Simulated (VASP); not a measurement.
# EuPd2 (I4/mmm) in VASP: a series of runs

One crystal, EuPd2, is run at these levels: PBE, PBEsol; tasks: single point.

Program: VASP 6.6.1. These are calculated values, not measurements. Logs are shortened: lines on timing, memory, paths and dates and some standing lists are left out, and cuts for length are marked.

**1. Starting point**

It takes space group I4/mmm (No. 139, tetragonal). The conventional cell has a = 4.220 Å, b = 4.220 Å, c = 10.277 Å, α = 90.00°, β = 90.00°, γ = 90.00°. Pd (site symmetry -4m2) is surrounded by 4 Pd at 2.98 Å and 4 Eu at 3.32 Å. Around Eu (site symmetry 4/mmm) lie 8 Pd at 3.32 Å.

The cell was built by a generator and needn't be a form met in nature.

**2. Single point, PBE, collinear spin, typed start**

File INCAR:

```
ALGO     = Normal         # electronic algorithm
EDIFF    = 1E-7           # SCF threshold, eV
ENCUT    = 520            # plane-wave cutoff, eV
GGA      = PE             # functional
ISIF     = 2              # what is computed and relaxed
ISMEAR   = -1             # smearing method
ISPIN    = 2              # spin polarisation
LASPH    = True           # aspherical terms in the spheres
LCHARG   = False          # write CHGCAR
LMAXMIX  = 6              # l up to which the mixer works
LORBIT   = 11             # projections on sites
LREAL    = False          # projectors in reciprocal space
LWAVE    = False          # write WAVECAR
MAGMOM   = 0 0 6.8        # initial moments
NBANDS   = 30             # bands
NELM     = 150            # most SCF steps
PREC     = Accurate       # precision mode
SIGMA    = 0.1            # smearing width, eV
```

File KPOINTS:

```
k-points
0
Gamma
  5 5 5
```

File POSCAR:

```
EuPd2
1.0
    0.0000000000      4.2196925700      0.0000000000
    4.2196925700      0.0000000000      0.0000000000
    2.1098462800      2.1098462800     -5.1383788600
Pd Eu
2 1
Direct
    0.7500000000      0.2500000000      0.5000000000
    0.2500000000      0.7500000000      0.5000000000
    0.0000000000      0.0000000000      0.0000000000
```

Potentials or basis: VASP PAW PBE potentials, release 64 (Pd, Eu).

Started as:

```bash
> cat potpaw_PBE.64/Pd/POTCAR potpaw_PBE.64/Eu/POTCAR > POTCAR
> mpirun -np 1 vasp_std > vasp.out
```

OUTCAR:

```text
EDIFF = 1E-7
   ENCUT = 520
   GGA = PE
   ISIF = 2
   ISMEAR = -1
   ISPIN = 2
   LASPH = True
   LORBIT = 11
   LREAL = False
   NELM = 150
   PREC = Accurate

 ion  position               nearest neighbor table
   1  0.750  0.250  0.500-   2 2.98   2 2.98   2 2.98   2 2.98   3 3.32   3 3.32   3 3.32   3 3.32

   2  0.250  0.750  0.500-   1 2.98   1 2.98   1 2.98   1 2.98   3 3.32   3 3.32   3 3.32   3 3.32

   3  0.000  0.000  0.000-   1 3.32   2 3.32   1 3.32   2 3.32   1 3.32   2 3.32   1 3.32   2 3.32

  LATTYP: Found a body centered tetragonal cell.
 ALAT       =     4.2196925700
 C/A-ratio  =     2.4354280672

  Lattice vectors:

 A1 = (  -2.1098462800,   2.1098462900,   5.1383788600)
 A2 = (   2.1098462900,  -2.1098462800,   5.1383788600)
 A3 = (   2.1098462800,   2.1098462800,  -5.1383788600)

Analysis of symmetry for initial positions (statically):
=====================================================================
 Subroutine PRICEL returns:
 Original cell was already a primitive cell.

 Routine SETGRP: Setting up the symmetry group for a
 body centered tetragonal supercell.

 Subroutine GETGRP returns: Found 16 space group operations
 (whereof 16 operations were pure point group operations)
 out of a pool of 16 trial point group operations.

The static configuration has the point symmetry D_4h.

Analysis of symmetry for dynamics (positions and initial velocities):
=====================================================================
 Subroutine PRICEL returns:
 Original cell was already a primitive cell.

 Routine SETGRP: Setting up the symmetry group for a
 body centered tetragonal supercell.

 Subroutine GETGRP returns: Found 16 space group operations
 (whereof 16 operations were pure point group operations)
 out of a pool of 16 trial point group operations.

The dynamic configuration has the point symmetry D_4h.

Analysis of structural, dynamic, and magnetic symmetry:
=====================================================================
 Subroutine PRICEL returns:
 Original cell was already a primitive cell.

 Routine SETGRP: Setting up the symmetry group for a
 body centered tetragonal supercell.

 Subroutine GETGRP returns: Found 16 space group operations
 (whereof 16 operations were pure point group operations)
 out of a pool of 16 trial point group operations.

The overall configuration has the point symmetry D_4h.

 Subroutine INISYM returns: Found 16 space group operations
[... 117 lines left out ...]
   GGA     = PE    functional components
   LHFCALC =     F    Hartree Fock is set to
   AEXX    =    0.0000 exact exchange contribution
   IVDW    =     0    specifies the selected vdW correction
   LEPSILON=     F    determine dielectric tensor
   LRPA    =     F    only Hartree local field effects (RPA)
 spin polarized calculation
  energy-cutoff  :      520.00
  volume of cell :       91.49
 maximum number of plane-waves:      2475
   NGX = 15   NGY = 15   NGZ = 23

 number of electron      37.0000007 magnetization       6.9193840

 Free energy of the ion-electron system (eV)
  ---------------------------------------------------
  ext. energy  EPLUGINS =         0.00000000
  ---------------------------------------------------
  free energy    TOTEN  =       -22.33493311 eV

  energy without entropy =      -22.19222889  energy(sigma->0) =      -22.26358100

 E-fermi :   2.9634     XC(G=0):  -9.3760

 val. band max:        2.9473559256   @ k =  -0.2000   0.0000   0.2000
 cond. band min:       2.9981122822   @ k =   0.4000   0.0000   0.0000
 fundamental gap:      0.0507563566
 Fermi energy:         2.9633736537

 spin component 1

 k-point     1 :       0.0000    0.0000    0.0000
  band No.  band energies     occupation
      1     -38.5877      1.00000
      2     -17.3115      1.00000
      3     -17.3115      1.00000
      4     -17.1996      1.00000
      5      -1.3742      1.00000
      6       0.2005      1.00000
[... 583 lines left out ...]
     29       7.1628      0.00000
     30       8.8975      0.00000
 Fermi energy:         2.9633736537

 spin component 2

 k-point     1 :       0.0000    0.0000    0.0000
  band No.  band energies     occupation
      1     -35.5097      1.00000
      2     -15.0756      1.00000
      3     -15.0756      1.00000
      4     -14.9828      1.00000
      5      -1.1812      1.00000
      6       0.1814      1.00000
[... 583 lines left out ...]
     29       8.1831      0.00000
     30       9.4025      0.00000

------------------------ aborting loop because EDIFF is reached ----------------------------------------

  FORCE on cell =-STRESS in cart. coord.  units (eV):
  Direction    XX          YY          ZZ          XY          YZ          ZX
  --------------------------------------------------------------------------------------
  -------------------------------------------------------------------------------------
  Total       -5.3241848     -5.3241848     -6.2081879      0.0000000     -0.0000000     -0.0000000
  in kB      -93.2343527    -93.2343527   -108.7145540      0.0000000     -0.0000001     -0.0000001
  external PRESSURE =     -98.3944198 kB  Pullay stress =       0.0000000 kB

 VOLUME and BASIS-vectors are now :
 -----------------------------------------------------------------------------
  energy-cutoff  :      520.00
  volume of cell :       91.49
      direct lattice vectors                 reciprocal lattice vectors
     0.000000000  4.219692570  0.000000000     0.000000000  0.236984089  0.097306955
     4.219692570  0.000000000  0.000000000     0.236984089  0.000000000  0.097306955
     2.109846280  2.109846280 -5.138378860     0.000000000  0.000000000 -0.194613910

 POSITION                                       TOTAL-FORCE (eV/Angst)
 -----------------------------------------------------------------------------------
      2.10985      4.21969     -2.56919        -0.000000      0.000000      0.000000
      4.21969      2.10985     -2.56919         0.000000     -0.000000      0.000000
      0.00000      0.00000      0.00000         0.000000      0.000000      0.000000
 -----------------------------------------------------------------------------------
    total drift:                                0.000000     -0.000000     -0.000000

  FREE ENERGIE OF THE ION-ELECTRON SYSTEM (eV)
  ---------------------------------------------------
  free  energy   TOTEN  =       -22.3349331089 eV

  energy  without entropy=      -22.1922288856  energy(sigma->0) =      -22.26358100

 total charge

# of ion       s       p       d       f       tot
--------------------------------------------------
    1        0.438   0.162   8.557   0.000   9.156
    2        0.438   0.162   8.557   0.000   9.156
    3        2.053   5.730   0.235   6.625  14.643
--------------------------------------------------
tot          2.929   6.053  17.349   6.625  32.956

 magnetization (x)

# of ion       s       p       d       f       tot
--------------------------------------------------
    1        0.003   0.012  -0.049   0.000  -0.034
    2        0.003   0.012  -0.049   0.000  -0.034
    3       -0.005  -0.109   0.061   6.604   6.551
--------------------------------------------------
tot          0.002  -0.086  -0.037   6.604   6.482
```

Wall time 69 s (1 thread of Intel Xeon 6975P-C (Granite Rapids), shared host); peak memory 0.3 GiB.

Results:

| Property | Result |
| --- | --- |
| Free energy | -22.3349 eV |
| Pressure | -9.8 GPa |
| Band gap on the k mesh | none (metal or under the smearing width) |
| Net moment | 6.92 μB per cell |
| Site moments | Pd -0.03; Eu +6.55 μB |
| Valence electrons inside the program's atomic spheres | Pd 9.16; Eu 14.64 |

Stress tensor (GPa, compression positive):
```
 -9.32   0.00   0.00
  0.00  -9.32   0.00
  0.00   0.00 -10.87
```

Caveat: spin-orbit coupling is left out, which moves the levels of the heavy elements; without U or exact exchange the f levels are misplaced, which can shift volumes.

**3. Single point, PBEsol, collinear spin, typed start**

File INCAR:

```
ALGO = Fast
EDIFF = 1E-7
ENCUT = 520
GGA = PS
ISIF = 2
ISMEAR = -1
ISPIN = 2
LASPH = T
LCHARG = F
LMAXMIX = 6
LORBIT = 11
LREAL = F
LWAVE = F
MAGMOM = 0 0 6.8
NBANDS = 30
NELM = 150
PREC = Accurate
SIGMA = 0.1
```

KPOINTS is that of step 2.

POSCAR is that of step 2.

Potentials or basis: VASP PAW PBE potentials, release 64 (Pd, Eu).

Started as:

```bash
> cat potpaw_PBE.64/Pd/POTCAR potpaw_PBE.64/Eu/POTCAR > POTCAR
> mpirun -np 1 vasp_std > vasp.out
```

OUTCAR:

```text
EDIFF = 1E-7
   ENCUT = 520
   GGA = PS
   ISIF = 2
   ISMEAR = -1
   ISPIN = 2
   LASPH = T
   LORBIT = 11
   LREAL = F
   NELM = 150
   PREC = Accurate

 ion  position               nearest neighbor table
   1  0.750  0.250  0.500-   2 2.98   2 2.98   2 2.98   2 2.98   3 3.32   3 3.32   3 3.32   3 3.32

   2  0.250  0.750  0.500-   1 2.98   1 2.98   1 2.98   1 2.98   3 3.32   3 3.32   3 3.32   3 3.32

   3  0.000  0.000  0.000-   1 3.32   2 3.32   1 3.32   2 3.32   1 3.32   2 3.32   1 3.32   2 3.32

  LATTYP: Found a body centered tetragonal cell.
 ALAT       =     4.2196925700
 C/A-ratio  =     2.4354280672

  Lattice vectors:

 A1 = (  -2.1098462800,   2.1098462900,   5.1383788600)
 A2 = (   2.1098462900,  -2.1098462800,   5.1383788600)
 A3 = (   2.1098462800,   2.1098462800,  -5.1383788600)

Analysis of symmetry for initial positions (statically):
=====================================================================
 Subroutine PRICEL returns:
 Original cell was already a primitive cell.

 Routine SETGRP: Setting up the symmetry group for a
 body centered tetragonal supercell.

 Subroutine GETGRP returns: Found 16 space group operations
 (whereof 16 operations were pure point group operations)
 out of a pool of 16 trial point group operations.

The static configuration has the point symmetry D_4h.

Analysis of symmetry for dynamics (positions and initial velocities):
=====================================================================
 Subroutine PRICEL returns:
 Original cell was already a primitive cell.

 Routine SETGRP: Setting up the symmetry group for a
 body centered tetragonal supercell.

 Subroutine GETGRP returns: Found 16 space group operations
 (whereof 16 operations were pure point group operations)
 out of a pool of 16 trial point group operations.

The dynamic configuration has the point symmetry D_4h.

Analysis of structural, dynamic, and magnetic symmetry:
=====================================================================
 Subroutine PRICEL returns:
 Original cell was already a primitive cell.

 Routine SETGRP: Setting up the symmetry group for a
 body centered tetragonal supercell.

 Subroutine GETGRP returns: Found 16 space group operations
 (whereof 16 operations were pure point group operations)
 out of a pool of 16 trial point group operations.

The overall configuration has the point symmetry D_4h.

 Subroutine INISYM returns: Found 16 space group operations
 (whereof 16 operations are pure point group operations),
 and found     1 'primitive' translations

----------------------------------------------------------------------------------------

                                     Primitive cell

  volume of cell :      91.4930

  direct lattice vectors                    reciprocal lattice vectors
     0.000000000  4.219692570  0.000000000     0.000000000  0.236984089  0.097306955
     4.219692570  0.000000000  0.000000000     0.236984089  0.000000000  0.097306955
     2.109846280  2.109846280 -5.138378860     0.000000000  0.000000000 -0.194613910

  length of vectors
     4.219692570  4.219692570  5.941871756     0.256183727  0.256183727  0.194613910

  position of ions in fractional coordinates (direct lattice)
     0.750000000  0.250000000  0.500000000
     0.250000000  0.750000000  0.500000000
     0.000000000  0.000000000  0.000000000

[... 70 lines left out ...]
   EDIFF  = 0.1E-06   stopping-criterion for ELM
   LREAL  =      F    real-space projection
   EDIFFG = 0.1E-05   stopping-criterion for IOM
   NSW    =      0    number of steps for IOM
   IBRION =     -1    ionic relax: 0-MD 1-quasi-New 2-CG
   NFREE  =      0    steps in history (QN), initial steepest desc. (CG)
   ISIF   =      2    stress and relaxation
   ISYM   =      2    0-nonsym 1-usesym 2-fastsym
   POTIM  = 0.5000    time-step for ionic-motion
   TEBEG  =    0.0;   TEEND  =   0.0 temperature during run
   PSTRESS=    0.0 pullay stress
   NELECT =      37.0000    total number of electrons
   NUPDOWN=      -1.0000    fix difference up-down
   EMIN   =  10.00;   EMAX   =-10.00  energy-range for DOS
   EFERMI =   0.00;   METHOD = LEGACY
   ISMEAR =    -1;   SIGMA  =   0.10  broadening in eV -4-tet -1-fermi 0-gaus
   EFERMI_NEDOS =   21; number of points for ismear=-14 and -15
   IALGO  =     68    algorithm
   IMIX   =      4    mixing-type and parameters
     AMIX     =   0.40;   BMIX     =  1.00
     AMIX_MAG =   1.60;   BMIX_MAG =  1.00
  volume/ion in A,a.u.               =      30.50       205.81
  Fermi-wavevector in a.u.,A,eV,Ry     =   1.210634  2.287766 19.941167  1.465634
  Thomas-Fermi vector in A             =   2.346174
   LORBIT       =     11    0 simple, 1 ext, 2 COOP (PROOUT), +10 PAW based schemes
   GGA     = PS    functional components
   LHFCALC =     F    Hartree Fock is set to
   AEXX    =    0.0000 exact exchange contribution
   IVDW    =     0    specifies the selected vdW correction
   LEPSILON=     F    determine dielectric tensor
   LRPA    =     F    only Hartree local field effects (RPA)
 spin polarized calculation
 RMM-DIIS sequential band-by-band and
  energy-cutoff  :      520.00
  volume of cell :       91.49
 maximum number of plane-waves:      2475
   NGX = 15   NGY = 15   NGZ = 23

 number of electron      37.0000007 magnetization       6.8983364

 Free energy of the ion-electron system (eV)
  ---------------------------------------------------
  ext. energy  EPLUGINS =         0.00000000
  ---------------------------------------------------
  free energy    TOTEN  =       -23.39713275 eV

  energy without entropy =      -23.24875055  energy(sigma->0) =      -23.32294165

 E-fermi :   2.7810     XC(G=0):  -9.5568

 val. band max:        2.7656178915   @ k =  -0.2000   0.0000   0.2000
 cond. band min:       2.7946260733   @ k =   0.4000   0.0000   0.0000
 fundamental gap:      0.0290081818
 Fermi energy:         2.7809688931

 spin component 1

 k-point     1 :       0.0000    0.0000    0.0000
  band No.  band energies     occupation
      1     -38.7452      1.00000
      2     -17.4556      1.00000
      3     -17.4556      1.00000
      4     -17.3479      1.00000
      5      -1.5924      1.00000
      6       0.0159      1.00000
[... 583 lines left out ...]
     29       6.9936      0.00000
     30       8.6892      0.00000
 Fermi energy:         2.7809688931

 spin component 2

 k-point     1 :       0.0000    0.0000    0.0000
  band No.  band energies     occupation
      1     -35.6980      1.00000
      2     -15.2173      1.00000
      3     -15.2173      1.00000
      4     -15.1310      1.00000
      5      -1.4005      1.00000
      6      -0.0016      1.00000
[... 583 lines left out ...]
     29       7.9636      0.00000
     30       9.2120      0.00000

------------------------ aborting loop because EDIFF is reached ----------------------------------------

  FORCE on cell =-STRESS in cart. coord.  units (eV):
  Direction    XX          YY          ZZ          XY          YZ          ZX
  --------------------------------------------------------------------------------------
  -------------------------------------------------------------------------------------
  Total       -6.9284800     -6.9284800     -7.6003850      0.0000000     -0.0000000     -0.0000000
  in kB     -121.3279351   -121.3279351   -133.0939848      0.0000000     -0.0000001     -0.0000001
  external PRESSURE =    -125.2499517 kB  Pullay stress =       0.0000000 kB

 VOLUME and BASIS-vectors are now :
 -----------------------------------------------------------------------------
  energy-cutoff  :      520.00
  volume of cell :       91.49
      direct lattice vectors                 reciprocal lattice vectors
     0.000000000  4.219692570  0.000000000     0.000000000  0.236984089  0.097306955
     4.219692570  0.000000000  0.000000000     0.236984089  0.000000000  0.097306955
     2.109846280  2.109846280 -5.138378860     0.000000000  0.000000000 -0.194613910

 POSITION                                       TOTAL-FORCE (eV/Angst)
 -----------------------------------------------------------------------------------
      2.10985      4.21969     -2.56919         0.000000     -0.000000     -0.000000
      4.21969      2.10985     -2.56919        -0.000000      0.000000      0.000000
      0.00000      0.00000      0.00000         0.000000      0.000000      0.000000
 -----------------------------------------------------------------------------------
    total drift:                                0.000000     -0.000000     -0.000000

  FREE ENERGIE OF THE ION-ELECTRON SYSTEM (eV)
  ---------------------------------------------------
  free  energy   TOTEN  =       -23.3971327476 eV

  energy  without entropy=      -23.2487505509  energy(sigma->0) =      -23.32294165

 total charge

# of ion       s       p       d       f       tot
--------------------------------------------------
    1        0.431   0.164   8.541   0.000   9.136
    2        0.431   0.164   8.541   0.000   9.136
    3        2.050   5.699   0.237   6.611  14.596
--------------------------------------------------
tot          2.912   6.027  17.318   6.611  32.868

 magnetization (x)

# of ion       s       p       d       f       tot
--------------------------------------------------
    1        0.003   0.012  -0.050   0.000  -0.036
    2        0.003   0.012  -0.050   0.000  -0.036
    3       -0.002  -0.097   0.060   6.589   6.549
--------------------------------------------------
tot          0.004  -0.074  -0.041   6.589   6.478
```

Wall time 2.4 min (1 thread of Intel Xeon 6975P-C (Granite Rapids), shared host); peak memory 0.31 GiB.

What came out:

```
Free energy                                           : -23.3971 eV
Pressure                                              : -12.5 GPa
Band gap on the k mesh                                : none (metal or under the smearing width)
Net moment                                            : 6.90 μB per cell
Site moments                                          : Pd -0.04; Eu +6.55 μB
Valence electrons inside the program's atomic spheres : Pd 9.14; Eu 14.60
```

Stress tensor (GPa, compression positive):
```
-12.13   0.00   0.00
  0.00 -12.13   0.00
  0.00   0.00 -13.31
```

Caveat: the PAW data sets were made with another functional, which shifts forces and pressure a little; spin-orbit coupling is left out, which moves the levels of the heavy elements; without U or exact exchange the f levels are misplaced, which can shift volumes. The state reached can hang on the start; a lower one may exist.
